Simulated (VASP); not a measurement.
Level of theory: HSE06 screened hybrid, VASP's PBE PAW potentials (set 64) (plane waves; VASP 6.6.1).

VASP ran on this input.

**KPOINTS**
```
Regular mesh
0
G
 1 1 1
0 0 0
```

**POSCAR**
```
Zn35O36
1
    4.9323206951    -8.5430314022     0.0000000000
    4.9323206951     8.5430314022     0.0000000000
    0.0000000000     0.0000000000    10.5847754187
Zn O
35 36
Direct
  0.2223021704   0.1114299488   0.2507626453
  0.1108066004   0.2220208547   0.0005890257
  0.2222658502   0.1112389790   0.7509634869
  0.1131039672   0.2242776240   0.5007838242
  0.2246032948   0.4456395257   0.2521305588
  0.1109303502   0.5553685078   0.0006128019
  0.2237115260   0.4450186273   0.7480880675
  0.1131789624   0.5555756811   0.5007744588
  0.2223218528   0.7776025806   0.2506691575
  0.1110656766   0.8888343412   0.0012334109
  0.2222488085   0.7774767405   0.7509137018
  0.1109532133   0.8888190646   0.5009856736
  0.5547692339   0.1107524454   0.2512290445
  0.4445273037   0.2220318322   0.0007046162
  0.5558298678   0.1111517852   0.7507177246
  0.4441660487   0.2244147466   0.5008077503
  0.5541894099   0.4457399703   0.2521500277
  0.4443746894   0.5554685321   0.9955589630
  0.5547126994   0.4449860280   0.7482558441
  0.5541676826   0.7753691492   0.2520480420
  0.4445477694   0.8889902549   0.0004539934
  0.5545586181   0.7758744053   0.7478778517
  0.4442176015   0.8867268031   0.5007368113
  0.8892158767   0.1107261561   0.2511814319
  0.7777614720   0.2221713823   0.0018476865
  0.8885596541   0.1110943171   0.7507029758
  0.7776235735   0.2222408272   0.4988119239
  0.8892379112   0.4452046832   0.2512632613
  0.7778722740   0.5553618146   0.0006750506
  0.8886513207   0.4439280681   0.7507444071
  0.7754402598   0.5556192621   0.5008178850
  0.8883845802   0.7776124302   0.2506765402
  0.7777276773   0.8890123503   0.0004930531
  0.8884993972   0.7774899117   0.7509358824
  0.7755109348   0.8867001599   0.5006925362
  0.2218589097   0.1106879350   0.4408830941
  0.1110407805   0.2218592171   0.1894209065
  0.2220766805   0.1107706095   0.9402704574
  0.1104849667   0.2213945494   0.6901853182
  0.1989785741   0.4328122511   0.4334866557
  0.1110630575   0.5558987538   0.1894207358
  0.2198650747   0.4431489315   0.9402108918
  0.1106208872   0.5555755100   0.6902125100
  0.2218938724   0.7779078571   0.4408283300
  0.1109743433   0.8888715185   0.1907397223
  0.2220466293   0.7778090495   0.9401990731
  0.1109725284   0.8887168291   0.6905116266
  0.5541995966   0.1105301936   0.4410364053
  0.4439980629   0.2218982889   0.1895058112
  0.5559346229   0.1112479281   0.9401379341
  0.4441807627   0.2214199429   0.6902274155
  0.5667897414   0.4329441409   0.4335694057
  0.4443245594   0.5555779718   0.1870844645
  0.5566715908   0.4432064513   0.9403661371
  0.4442846723   0.5551239846   0.7110129865
  0.5669010127   0.8008890613   0.4334050412
  0.4439600805   0.8889188453   0.1893096522
  0.5566446685   0.7799268744   0.9400708128
  0.4441628543   0.8891540485   0.6901868067
  0.8892984887   0.1105265682   0.4409698725
  0.7777002426   0.2222480489   0.1915700195
  0.8886409017   0.1112232244   0.9401057378
  0.7776730286   0.2220751190   0.6891042651
  0.8893718324   0.4456687085   0.4410735378
  0.7780438659   0.5559071344   0.1894989476
  0.8886960819   0.4439737942   0.9401858778
  0.7783175776   0.5555682112   0.6902409266
  0.8890537307   0.7779376361   0.4408680605
  0.7779863935   0.8888674576   0.1893654832
  0.8890879465   0.7778129132   0.9402526034
  0.7782132518   0.8891376507   0.6901203579
```

**INCAR**
```
SYSTEM=Zn35O36
PREC=Normal; ENCUT=400; LREAL=Auto
LASPH=.TRUE.; ISYM=0; NELECT=634.0
EDIFF=1E-5; NELM=50; NELMIN=4
ALGO=Normal; LMAXMIX=4
ISMEAR=0; SIGMA=0.05
GGA=PE; LHFCALC=.TRUE.; AEXX=0.25
HFSCREEN=0.2; PRECFOCK=Fast
ISPIN=2; MAGMOM=71*0.0282; NUPDOWN=2
ISIF=0
LWAVE=.FALSE.; LCHARG=.FALSE.; LORBIT=10
```

POTCAR, in this order: Zn O (PBE.64 set). Program: vasp_gam. Read from the step before: WAVECAR.

The run wrote:

File OSZICAR:
```
       N       E                     dE             d eps       ncg     rms          rms(c)
DAV:   1    -0.400504995788E+03   -0.40050E+03   -0.23993E+01  1890   0.427E+01    0.116E+01
DAV:   2    -0.400547989426E+03   -0.42994E-01   -0.12373E+01  1911   0.162E+01    0.490E+00
DAV:   3    -0.400707243080E+03   -0.15925E+00   -0.33106E+00  2049   0.645E+00    0.333E+00
DAV:   4    -0.400778017791E+03   -0.70775E-01   -0.80872E-01  1833   0.278E+00    0.228E+00
DAV:   5    -0.400731705087E+03    0.46313E-01   -0.20492E-01  1806   0.144E+00    0.132E+00
DAV:   6    -0.400712556738E+03    0.19148E-01   -0.58812E-02  1725   0.997E-01    0.743E-01
DAV:   7    -0.400705597553E+03    0.69592E-02   -0.26750E-02  1761   0.699E-01    0.461E-01
DAV:   8    -0.400707377331E+03   -0.17798E-02   -0.14821E-02  1914   0.614E-01    0.343E-01
DAV:   9    -0.400709107203E+03   -0.17299E-02   -0.84082E-03  1977   0.400E-01    0.282E-01
DAV:  10    -0.400709985266E+03   -0.87806E-03   -0.76677E-03  1923   0.325E-01    0.217E-01
DAV:  11    -0.400710249826E+03   -0.26456E-03   -0.44424E-03  1896   0.235E-01    0.170E-01
DAV:  12    -0.400710206216E+03    0.43611E-04   -0.20708E-03  1752   0.156E-01    0.121E-01
DAV:  13    -0.400710188852E+03    0.17364E-04   -0.13408E-03  1698   0.998E-02    0.878E-02
DAV:  14    -0.400710173750E+03    0.15102E-04   -0.38353E-04  1959   0.114E-01    0.566E-02
DAV:  15    -0.400710208991E+03   -0.35241E-04   -0.36260E-04  1896   0.796E-02    0.388E-02
DAV:  16    -0.400710230675E+03   -0.21684E-04   -0.14145E-04  1878   0.427E-02    0.312E-02
DAV:  17    -0.400710236057E+03   -0.53825E-05   -0.35176E-05  1374   0.391E-02
   1 F= -.40071024E+03 E0= -.40071024E+03  d E =-.263525E-08  mag=     2.0000
```

File OUTCAR:
```
------------------------ aborting loop because EDIFF is reached ----------------------------------------
  volume of cell :      892.02
      direct lattice vectors                 reciprocal lattice vectors
     4.932320695 -8.543031402  0.000000000     0.101372159 -0.058527234  0.000000000
     4.932320695  8.543031402  0.000000000     0.101372159  0.058527234  0.000000000
     0.000000000  0.000000000 10.584775419     0.000000000  0.000000000  0.094475316
  FREE ENERGIE OF THE ION-ELECTRON SYSTEM (eV)
  ---------------------------------------------------
  free  energy   TOTEN  =      -400.7102360575 eV

  energy  without entropy=     -400.7102360548  energy(sigma->0) =     -400.71023606

  exchange ACFDT corr.  =         0.00000000  see jH, gK, PRB 81, 115126

 total charge

# of ion       s       p       d       tot
------------------------------------------
    1        0.404   0.443   9.916  10.763
    2        0.405   0.447   9.915  10.767
    3        0.404   0.445   9.917  10.766
    4        0.413   0.465   9.913  10.791
    5        0.408   0.456   9.910  10.775
    6        0.406   0.447   9.913  10.765
    7        0.410   0.460   9.911  10.781
    8        0.413   0.464   9.912  10.790
    9        0.404   0.444   9.915  10.763
   10        0.404   0.444   9.911  10.759
   11        0.404   0.445   9.917  10.766
   12        0.403   0.445   9.920  10.768
   13        0.403   0.441   9.914  10.758
   14        0.406   0.447   9.913  10.766
   15        0.403   0.444   9.917  10.763
   16        0.413   0.464   9.912  10.790
   17        0.408   0.456   9.910  10.774
   18        0.400   0.437   9.915  10.753
   19        0.410   0.460   9.911  10.781
   20        0.408   0.456   9.910  10.775
   21        0.406   0.447   9.913  10.765
   22        0.410   0.460   9.911  10.781
   23        0.413   0.465   9.913  10.790
   24        0.402   0.441   9.916  10.759
   25        0.404   0.442   9.911  10.757
   26        0.402   0.444   9.919  10.765
   27        0.402   0.441   9.914  10.756
   28        0.403   0.441   9.914  10.757
   29        0.406   0.447   9.913  10.765
   30        0.403   0.444   9.917  10.763
   31        0.413   0.464   9.912  10.789
   32        0.404   0.443   9.916  10.763
   33        0.405   0.447   9.915  10.767
   34        0.404   0.445   9.917  10.766
   35        0.413   0.465   9.913  10.790
   36        1.571   3.488   0.000   5.059
   37        1.572   3.483   0.000   5.055
   38        1.573   3.480   0.000   5.053
   39        1.571   3.489   0.000   5.060
   40        1.596   3.387   0.000   4.983
   41        1.573   3.481   0.000   5.053
   42        1.574   3.476   0.000   5.050
   43        1.571   3.487   0.000   5.058
   44        1.571   3.488   0.000   5.059
   45        1.572   3.484   0.000   5.056
   46        1.573   3.479   0.000   5.053
   47        1.572   3.485   0.000   5.057
   48        1.578   3.464   0.000   5.042
   49        1.573   3.481   0.000   5.054
   50        1.573   3.480   0.000   5.054
   51        1.571   3.488   0.000   5.059
   52        1.596   3.389   0.000   4.984
   53        1.571   3.479   0.000   5.050
   54        1.575   3.474   0.000   5.049
   55        1.600   3.372   0.000   4.972
   56        1.596   3.387   0.000   4.983
   57        1.573   3.481   0.000   5.053
   58        1.574   3.476   0.000   5.050
   59        1.571   3.487   0.000   5.058
   60        1.578   3.464   0.000   5.042
   61        1.572   3.482   0.000   5.054
   62        1.572   3.484   0.000   5.056
   63        1.572   3.484   0.000   5.056
   64        1.578   3.464   0.000   5.042
   65        1.573   3.481   0.000   5.054
   66        1.573   3.480   0.000   5.053
   67        1.571   3.487   0.000   5.058
   68        1.571   3.488   0.000   5.059
   69        1.572   3.483   0.000   5.055
   70        1.573   3.480   0.000   5.053
   71        1.571   3.489   0.000   5.060
--------------------------------------------------
tot         70.940 140.676 346.982 558.598

 magnetization (x)

# of ion       s       p       d       tot
------------------------------------------
    1        0.001   0.000  -0.006  -0.004
    2        0.001   0.001  -0.007  -0.004
    3        0.002   0.001  -0.006  -0.004
    4       -0.007  -0.006   0.023   0.011
    5       -0.004  -0.006   0.017   0.007
    6        0.002   0.001  -0.010  -0.006
    7       -0.005  -0.006   0.020   0.009
    8       -0.007  -0.005   0.022   0.010
    9        0.002   0.000  -0.006  -0.004
   10        0.004   0.002  -0.014  -0.009
   11        0.002   0.001  -0.007  -0.004
   12        0.000   0.000  -0.002  -0.001
   13        0.001  -0.001  -0.004  -0.004
   14        0.002   0.002  -0.010  -0.006
...
```
(Selected blocks of OUTCAR.)

The cell is charged, with a uniform compensating background. The supercell is sampled at Γ alone, which is coarse: total energies, pressure and levels can be off, energies of defects by several tenths of an eV.

The cell is a supercell with a defect, built from ZnO (wurtzite): vac_Zn, charge +2. The total moment is held at 2 μB (NUPDOWN), though the vacancy holds four holes, shared by the oxygens around it. With all four spins parallel (4 μB) the energy may be lower, so this needn't be the ground state. The cell's shape comes from a PBE relaxation.
